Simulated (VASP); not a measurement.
Computed with RPBE GGA, VASP's PBE PAW potentials (set 64) (plane waves; VASP).

A VASP calculation is set up with these files.

File POSCAR:
```
ZrSe2
1
    1.9220894853    -3.3291568851     0.0000000000
    1.9220894853     3.3291568851     0.0000000000
    0.0000000000     0.0000000000     8.0715777674
Zr Se
1 2
Direct
  0.0000000000   0.0000000000   0.0000000000
  0.3333330000   0.6666670000   0.1960375351
  0.6666670000   0.3333330000   0.8039624649
```

### KPOINTS
```
Automatic mesh
0
Gamma
8 8 3
0 0 0
```

### INCAR
```
! general
SYSTEM  = ZrSe2
PREC    = Accurate
ENCUT   = 520   ! plane-wave cut-off (eV)
LREAL   = .FALSE.   ! projection in real space or not
LASPH   = .TRUE.   ! aspherical one-centre terms

! electronic loop
EDIFF   = 1E-7   ! SCF stop (eV)
NELM    = 100   ! most electronic steps
ALGO    = Normal   ! blocked Davidson
LMAXMIX = 4   ! l cut-off of mixed one-centre charges

! smearing
ISMEAR  = -5

! functional
GGA     = RP

! ions
ISIF    = 2   ! forces and stress, cell fixed

! output
LWAVE   = .FALSE.
LCHARG  = .TRUE.
LORBIT  = 11
NEDOS   = 601

! other
LEFG    = .TRUE.
```

POTCAR, in this order: Zr_sv Se (PBE.64 set). Program: vasp_std.

Without a dispersion term in the relaxation, distances and binding between the weakly bound layers, chains or molecules are unreliable, and so is what depends on them.

### Question
Predict the energy per atom (σ→0).

### Answer

```yaml
energy per atom (σ→0): -6.212 eV/atom
```

### OSZICAR
```
...
DAV:   9    -0.186355919566E+02   -0.12641E-02   -0.95637E-03  1112   0.755E-01    0.249E-01
DAV:  10    -0.186353030502E+02    0.28891E-03   -0.20133E-03  1160   0.340E-01    0.825E-02
DAV:  11    -0.186350763499E+02    0.22670E-03   -0.28994E-04  1016   0.120E-01    0.286E-02
DAV:  12    -0.186349652952E+02    0.11105E-03   -0.22645E-04  1072   0.934E-02    0.176E-02
DAV:  13    -0.186349526933E+02    0.12602E-04   -0.19058E-05  1176   0.275E-02    0.449E-03
DAV:  14    -0.186349517764E+02    0.91693E-06   -0.11949E-06  1168   0.817E-03    0.822E-04
DAV:  15    -0.186349516828E+02    0.93584E-07   -0.12478E-07   992   0.254E-03
   1 F= -.18634952E+02 E0= -.18634952E+02  d E =0.000000E+00
```

The compound is ZrSe2 in the 1T layered structure. It was relaxed first, which changed the volume by +37 %.
